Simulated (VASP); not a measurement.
All values below come from PBE GGA, VASP's PBE PAW potentials (set 64) (plane waves; VASP).

VASP input:

### KPOINTS
```
Automatic mesh
0
Gamma
5 5 3
0 0 0
```

### INCAR
```
# general
SYSTEM  = Mg3Sb2
PREC    = Accurate
ENCUT   = 520
LREAL   = .FALSE.   # projection in real space or not
LASPH   = .TRUE.

# electronic loop
EDIFF   = 1E-6
NELM    = 100   # most electronic steps
ALGO    = Normal
LMAXMIX = 4   # l cut-off of mixed one-centre charges

# smearing
ISMEAR  = 0   # Gaussian
SIGMA   = 0.05   # width (eV)

# functional
GGA     = PE

# ions
IBRION  = 2
NSW     = 60
ISIF    = 3
EDIFFG  = -0.02

# output
LWAVE   = .FALSE.
LCHARG  = .FALSE.
```

### POSCAR
```
Mg3Sb2
1
    2.3068021605    -3.9954987093     0.0000000000
    2.3068021605     3.9954987093    -0.0000000000
   -0.0000000000    -0.0000000000     7.2535942715
Mg Sb
3 2
Direct
  0.0000000000   1.0000000000   1.0000000000
  0.3333330000   0.6666670000   0.6336455529
  0.6666670000   0.3333330000   0.3663544471
  0.3333330000   0.6666670000   0.2267015767
  0.6666670000   0.3333330000   0.7732984233
```

POTCAR, in this order: Mg Sb (PBE.64 set). Program: vasp_std.

Output

File OSZICAR:
```
       N       E                     dE             d eps       ncg     rms          rms(c)
DAV:   1     0.480182489232E+02    0.48018E+02   -0.50893E+03   288   0.993E+02
DAV:   2    -0.106394494502E+02   -0.58658E+02   -0.54436E+02   348   0.136E+02
DAV:   3    -0.151039603526E+02   -0.44645E+01   -0.40765E+01   384   0.381E+01
DAV:   4    -0.152082939845E+02   -0.10433E+00   -0.10417E+00   352   0.586E+00
DAV:   5    -0.152097363668E+02   -0.14424E-02   -0.14423E-02   360   0.907E-01    0.437E+00
DAV:   6    -0.146979810444E+02    0.51176E+00   -0.71793E-01   328   0.390E+00    0.269E+00
DAV:   7    -0.145924469433E+02    0.10553E+00   -0.49387E-01   344   0.336E+00    0.104E+00
DAV:   8    -0.145915114045E+02    0.93554E-03   -0.29782E-02   316   0.101E+00    0.758E-02
DAV:   9    -0.145913148442E+02    0.19656E-03   -0.14811E-03   340   0.246E-01    0.380E-02
DAV:  10    -0.145913600883E+02   -0.45244E-04   -0.10890E-04   320   0.684E-02    0.332E-02
DAV:  11    -0.145913858028E+02   -0.25714E-04   -0.29484E-05   332   0.356E-02    0.407E-03
DAV:  12    -0.145913883147E+02   -0.25120E-05   -0.35105E-06   344   0.118E-02    0.219E-03
DAV:  13    -0.145913888942E+02   -0.57946E-06   -0.11061E-06   240   0.620E-03
   1 F= -.14591389E+02 E0= -.14590720E+02  d E =-.145914E+02
       N       E                     dE             d eps       ncg     rms          rms(c)
DAV:   1    -0.145921102423E+02   -0.72193E-03   -0.91444E-03   328   0.541E-01    0.648E-02
DAV:   2    -0.145918681480E+02    0.24209E-03   -0.55613E-04   324   0.141E-01    0.384E-02
DAV:   3    -0.145918110123E+02    0.57136E-04   -0.21047E-04   348   0.668E-02    0.914E-03
DAV:   4    -0.145918100265E+02    0.98586E-06   -0.58472E-06   320   0.172E-02
   2 F= -.14591810E+02 E0= -.14591172E+02  d E =-.421132E-03
       N       E                     dE             d eps       ncg     rms          rms(c)
DAV:   1    -0.145919520017E+02   -0.14099E-03   -0.33205E-03   328   0.327E-01    0.385E-02
DAV:   2    -0.145918658320E+02    0.86170E-04   -0.19920E-04   316   0.845E-02    0.226E-02
DAV:   3    -0.145918459184E+02    0.19914E-04   -0.75157E-05   344   0.399E-02    0.557E-03
DAV:   4    -0.145918458985E+02    0.19971E-07   -0.19896E-06   276   0.102E-02
   3 F= -.14591846E+02 E0= -.14591228E+02  d E =-.457004E-03
       N       E                     dE             d eps       ncg     rms          rms(c)
DAV:   1    -0.145918609680E+02   -0.15050E-04   -0.20863E-04   332   0.813E-02    0.102E-02
DAV:   2    -0.145918552263E+02    0.57417E-05   -0.13089E-05   328   0.217E-02    0.630E-03
DAV:   3    -0.145918532755E+02    0.19507E-05   -0.49132E-06   320   0.103E-02    0.137E-03
DAV:   4    -0.145918529672E+02    0.30832E-06   -0.12942E-07   168   0.264E-03
   4 F= -.14591853E+02 E0= -.14591229E+02  d E =-.464073E-03
       N       E                     dE             d eps       ncg     rms          rms(c)
DAV:   1    -0.145920100765E+02   -0.15680E-03   -0.37411E-03   328   0.403E-01    0.147E-02
DAV:   2    -0.145920131171E+02   -0.30406E-05   -0.20856E-04   324   0.895E-02    0.943E-03
DAV:   3    -0.145920082057E+02    0.49115E-05   -0.14155E-05   344   0.228E-02    0.352E-03
DAV:   4    -0.145920076420E+02    0.56362E-06   -0.18742E-06   240   0.873E-03
   5 F= -.14592008E+02 E0= -.14591386E+02  d E =-.154675E-03
```

OUTCAR:
```
------------------------ aborting loop because EDIFF is reached ----------------------------------------
  FORCE on cell =-STRESS in cart. coord.  units (eV):
  Direction    XX          YY          ZZ          XY          YZ          ZX
  --------------------------------------------------------------------------------------
  Total        0.0307101      0.0307101      0.0137394     -0.0000000     -0.0000000      0.0000000
  in kB        0.3695916      0.3695916      0.1653516     -0.0000000     -0.0000000      0.0000000
  external PRESSURE =       0.3015116 kB  Pullay stress =       0.0000000 kB
  volume of cell :      133.13
      direct lattice vectors                 reciprocal lattice vectors
     2.301706098 -3.986672069  0.000000000     0.217230167 -0.125417890  0.000000000
     2.301706098  3.986672069 -0.000000000     0.217230167  0.125417890  0.000000000
    -0.000000000  0.000000000  7.254036269     0.000000000  0.000000000  0.137854287
 POSITION                                       TOTAL-FORCE (eV/Angst)
 -----------------------------------------------------------------------------------
      2.30171     -3.98667      0.00000        -0.000000      0.000000     -0.000000
      2.30171      1.32889      4.59517         0.000000      0.000000     -0.014473
      2.30171     -1.32889      2.65887        -0.000000      0.000000      0.014473
      2.30171      1.32889      1.63903         0.000000     -0.000000     -0.016536
      2.30171     -1.32889      5.61501        -0.000000      0.000000      0.016536
 -----------------------------------------------------------------------------------
    total drift:                                0.000000      0.000000     -0.000000
  FREE ENERGIE OF THE ION-ELECTRON SYSTEM (eV)
  ---------------------------------------------------
  free  energy   TOTEN  =       -14.5920076420 eV

  energy  without entropy=      -14.5907649707  energy(sigma->0) =      -14.59138631

 reached required accuracy - stopping structural energy minimisation
```
(Selected blocks of OUTCAR.)

### CONTCAR
```
Mg3Sb2
   1.00000000000000
     2.3017060980378106   -3.9866720691073532    0.0000000000000000
     2.3017060980378106    3.9866720691073532   -0.0000000000000000
    -0.0000000000000000    0.0000000000000000    7.2540362693056446
  Mg              Sb
     3     2
Direct
     1.0000000000000000    0.0000000000000000    0.0000000000000000
     0.3333330000000032    0.6666669999999968    0.6334638885179966
     0.6666669999999968    0.3333330000000032    0.3665361114820033
     0.3333330000000032    0.6666669999999968    0.2259473698776339
     0.6666669999999968    0.3333330000000032    0.7740526301223661
```

**OUTCAR**
```
 val. band max:        4.3796341689   @ k =   0.0000   0.0000   0.0000

 cond. band min:       4.4286008368   @ k =   0.0000   0.4000   0.3333


 Fermi energy:         4.3796832957

 k-point     1 :       0.0000    0.0000    0.0000
  band No.  band energies     occupation
      1      -5.8780      2.00000
      2      -4.6509      2.00000
      3      -0.4998      2.00000
      4       3.2523      2.00000
      5       3.2524      2.00000
      6       3.9506      2.00000
      7       3.9506      2.00000
      8       4.3796      1.00111
      9       5.3584      0.00000
     10       5.4968      0.00000
     11       7.3533      0.00000
     12       7.3533      0.00000

 k-point     2 :       0.2000    0.0000    0.0000
  band No.  band energies     occupation
      1      -5.6156      2.00000
      2      -4.5101      2.00000
      3      -0.1641      2.00000
      4       1.5206      2.00000
      5       2.3450      2.00000
      6       2.6871      2.00000
      7       3.8573      2.00000
      8       3.9577      2.00000
      9       5.7365      0.00000
     10       6.5937      0.00000
     11       7.2878      0.00000
     12       7.6627      0.00000

 k-point     3 :       0.4000    0.0000    0.0000
  band No.  band energies     occupation
      1      -4.9930      2.00000
      2      -4.3587      2.00000
      3      -0.0674      2.00000
      4       0.7935      2.00000
      5       0.8654      2.00000
      6       2.1418      2.00000
      7       2.6307      2.00000
      8       3.5250      2.00000
      9       4.8100      0.00000
     10       6.3276      0.00000
     11       6.6165      0.00000
     12       7.2152      0.00000

 k-point     4 :       0.2000    0.2000    0.0000
  band No.  band energies     occupation
      1      -5.1596      2.00000
      2      -4.3550      2.00000
      3       0.4250      2.00000
      4       0.7556      2.00000
      5       0.7912      2.00000
      6       2.0144      2.00000
...
```

Unless said otherwise, spin-orbit coupling is left out, though it shifts the bands of the heavy elements here.

The compound is Mg3Sb2 in the a-la2o3 structure. This run relaxes it. Symmetry was kept, so distortions that lower it aren't found. The start is the result of an earlier pass.
